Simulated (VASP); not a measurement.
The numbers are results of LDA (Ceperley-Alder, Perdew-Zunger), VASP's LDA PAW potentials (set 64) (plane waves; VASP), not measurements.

Input for VASP

### INCAR
```
SYSTEM = RuCl3
PREC = Accurate; ENCUT = 300; LREAL = .False.
LASPH = .True.
EDIFF = 1E-6; NELM = 100; ALGO = Normal
LMAXMIX = 4
ISMEAR = -1; SIGMA = 0.1
ISIF = 2
LWAVE = .False.; LCHARG = .False.
```

File KPOINTS:
```
Automatic mesh
0
G
 3 3 3
0 0 0
```

File POSCAR:
```
RuCl3
1
    6.1250000000     0.0000000000     0.0000000000
   -3.0625000000     5.3044060000     0.0000000000
    0.0000000000     0.0000000000     5.6530000000
Cl Ru
6 2
Direct
  0.3100000000   0.0000000000   0.2500000000
  0.3100000000   0.3100000000   0.7500000000
  0.0000000000   0.3100000000   0.2500000000
  0.6900000000   0.0000000000   0.7500000000
  0.6900000000   0.6900000000   0.2500000000
  0.0000000000   0.6900000000   0.7500000000
  0.0000000000   0.0000000000   0.0000000000
  0.0000000000   0.0000000000   0.5000000000
```

POTCAR, in this order: Cl Ru_pv (LDA.64 set). Program: vasp_std.

Task: What will the output report for the number of irreducible k-points (NKPTS), largest plane-wave count, number of space-group operations, FFT grid (NGX, NGY, NGZ)?

Result: 
```
Property                                       Value
--------------------------------------  ------------
number of irreducible k-points (NKPTS)             6
largest plane-wave count                        2176
number of space-group operations                  24
FFT grid (NGX, NGY, NGZ)                36 × 36 × 32
```

The structure comes from a measured RuCl3 entry of the Crystallography Open Database, whose conditions weren't checked. The cell was not relaxed at this level. The k-mesh is coarse (spacing up to 0.39 per Å, 2π included), which would matter for energies and forces; the counts above simply follow from the setup.
